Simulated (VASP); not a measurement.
Method: PBE GGA, VASP's PBE PAW potentials (set 64) (plane waves; VASP).

VASP ran on this input.

INCAR:
```
! general
SYSTEM  =  Li2S
PREC    =  Accurate
ENCUT   =  520   ! plane-wave cut-off (eV)
LREAL   =  .FALSE.
LASPH   =  .TRUE.

! electronic loop
EDIFF   =  1E-6
NELM    =  100   ! most electronic steps
ALGO    =  Normal

! smearing
ISMEAR  =  0   ! Gaussian
SIGMA   =  0.05   ! width (eV)

! functional
GGA     =  PE   ! PBE

! ions
ISIF    =  2

! output
LWAVE   =  .FALSE.
LCHARG  =  .FALSE.
```

KPOINTS:
```
Automatic mesh
0
Gamma
5 5 5
0 0 0
```

**POSCAR**
```
Li2S
2.91720
  0.0000000000   1.0000000000   1.0000000000
  1.0000000000   0.0000000000   1.0000000000
  1.0000000000   1.0000000000   0.0000000000
Li S
2 1
direct
  0.2500000000   0.2500000000   0.2500000000
  0.7500000000   0.7500000000   0.7500000000
  0.0000000000   0.0000000000   0.0000000000
```

POTCAR, in this order: Li_sv S (PBE.64 set). Program: vasp_std.

Output

### OSZICAR
```
       N       E                     dE             d eps       ncg     rms          rms(c)
DAV:   1     0.393318970850E+02    0.39332E+02   -0.54990E+03   200   0.115E+03
DAV:   2    -0.692210866971E+01   -0.46254E+02   -0.44304E+02   288   0.188E+02
DAV:   3    -0.120153208239E+02   -0.50932E+01   -0.50788E+01   310   0.565E+01
DAV:   4    -0.122804182211E+02   -0.26510E+00   -0.26489E+00   334   0.127E+01
DAV:   5    -0.122855304643E+02   -0.51122E-02   -0.51120E-02   276   0.174E+00    0.373E+00
DAV:   6    -0.119707197248E+02    0.31481E+00   -0.73523E-01   208   0.381E+00    0.282E+00
DAV:   7    -0.119578637486E+02    0.12856E-01   -0.19658E-01   270   0.219E+00    0.172E+00
DAV:   8    -0.119702860445E+02   -0.12422E-01   -0.37374E-02   270   0.133E+00    0.584E-01
DAV:   9    -0.119694377453E+02    0.84830E-03   -0.26936E-03   260   0.288E-01    0.254E-01
DAV:  10    -0.119701706803E+02   -0.73293E-03   -0.17667E-03   214   0.255E-01    0.143E-01
DAV:  11    -0.119701738031E+02   -0.31228E-05   -0.67691E-05   294   0.707E-02    0.410E-02
DAV:  12    -0.119701826177E+02   -0.88146E-05   -0.12407E-05   216   0.250E-02    0.128E-02
DAV:  13    -0.119701823824E+02    0.23539E-06   -0.33118E-06   312   0.109E-02
   1 F= -.11970182E+02 E0= -.11970182E+02  d E =-.179657E-12
```

File OUTCAR:
```
------------------------ aborting loop because EDIFF is reached ----------------------------------------
  FORCE on cell =-STRESS in cart. coord.  units (eV):
  Direction    XX          YY          ZZ          XY          YZ          ZX
  --------------------------------------------------------------------------------------
  Total       -0.7623997     -0.7623997     -0.7623997      0.0000000     -0.0000000     -0.0000000
  in kB      -24.6016751    -24.6016751    -24.6016751      0.0000000     -0.0000000     -0.0000000
  external PRESSURE =     -24.6016751 kB  Pullay stress =       0.0000000 kB
  volume of cell :       49.65
      direct lattice vectors                 reciprocal lattice vectors
     0.000000000  2.917200000  2.917200000    -0.171397230  0.171397230  0.171397230
     2.917200000  0.000000000  2.917200000     0.171397230 -0.171397230  0.171397230
     2.917200000  2.917200000  0.000000000     0.171397230  0.171397230 -0.171397230
 POSITION                                       TOTAL-FORCE (eV/Angst)
 -----------------------------------------------------------------------------------
      1.45860      1.45860      1.45860        -0.000000     -0.000000     -0.000000
      4.37580      4.37580      4.37580         0.000000      0.000000     -0.000000
      0.00000      0.00000      0.00000        -0.000000      0.000000      0.000000
 -----------------------------------------------------------------------------------
    total drift:                                0.000000     -0.000000      0.000000
  FREE ENERGIE OF THE ION-ELECTRON SYSTEM (eV)
  ---------------------------------------------------
  free  energy   TOTEN  =       -11.9701823824 eV

  energy  without entropy=      -11.9701823824  energy(sigma->0) =      -11.97018238
```
(Selected blocks of OUTCAR.)

The compound is Li2S in the antifluorite structure. The cell was not relaxed at this level.
